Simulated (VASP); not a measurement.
Consider the following.

```xyz
1
Lattice="0.0000 2.3007 2.3007 2.3007 0.0000 2.3007 2.3007 2.3007 0.0000" Properties=species:S:1:pos:R:3 pbc="T T T"
Ca     0.0000     0.0000     0.0000
```

Computed with PBEsol GGA, VASP's PBE PAW potentials (set 64) (plane waves; VASP). Run with 500 eV cut-off, 14×14×14 Γ-centred mesh, first-order Methfessel-Paxton smearing of 0.10 eV, potentials Ca_sv.

Energy and stress use the plane-wave basis of the starting cell.

Q: The ions, cell shape and volume at an external pressure of 30.0 GPa are relaxed. Give the cell that the relaxation ends in.

A: 
```xyz
1
Lattice="0.0000 2.1964 2.1964 2.1964 0.0000 2.1964 2.1964 2.1964 0.0000" Properties=species:S:1:pos:R:3 pbc="T T T"
Ca     2.1964     4.3927     2.1964
```
Space group Fm-3m (225), at a tolerance of 0.03 Å.

Q: How do energy and volume change from the first to the last step?

A: The energy (σ→0) changes by +490.0 meV/atom and the volume by -13.0 %, in 4 ionic steps.

The compound is Ca in the fcc structure. This run relaxes it under an external pressure of 30 GPa, where calcium is found as bcc at room temperature, so the fcc cell isn't that of the stable phase. Symmetry was kept, so distortions that lower it aren't found.
